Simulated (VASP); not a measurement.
Given:

```xyz
2
Lattice="0.0000 2.4091 2.3704 2.4039 0.0000 2.3704 2.4039 2.4091 0.0000" Properties=species:S:1:pos:R:3 pbc="T T T"
Ca     0.0000     0.0000     0.0000
O      2.4787     2.4091     2.3704
```

Calculation: PBE GGA, VASP's PBE PAW potentials (set 64) (plane waves; VASP). Run with 520 eV cut-off, 9×9×9 Γ-centred mesh, Gaussian smearing of 0.050 eV, potentials Ca_sv O.

Give the stress tensor in GPa (positive for a compressed cell).

```
3.71  0.00  0.00
0.00  2.46  0.00
0.00  0.00  5.32
```
The pressure is its mean diagonal, 3.83 GPa.

The compound is CaO in the rock salt structure. The cell was not relaxed at this level, atoms are displaced from their ideal sites.
